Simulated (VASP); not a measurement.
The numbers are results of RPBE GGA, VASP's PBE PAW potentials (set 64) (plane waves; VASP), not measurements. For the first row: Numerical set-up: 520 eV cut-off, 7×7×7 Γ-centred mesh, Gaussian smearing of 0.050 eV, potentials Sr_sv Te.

| system | energy (eV/atom) |
|---|---|
| SrTe (rock salt) | -3.8698 |
| Sr atom | -0.0357 |
| Te atom | -0.8014 |

Atoms are spin-polarised in a large box without symmetry, with the spin fixed by Hund's rule, and may not be in the lowest state of each functional; no zero-point energy is added.  Spin-orbit coupling is left out, which shifts such energies by up to tenths of an eV for the heavy elements here.

Task: What is the cohesive energy per atom of SrTe?

Result: The references average (1×(-0.0357) + 1×(-0.8014))/2 = -0.4185 eV, so the cohesive energy is -0.4185 − (-3.8698) = 3.451 eV/atom.
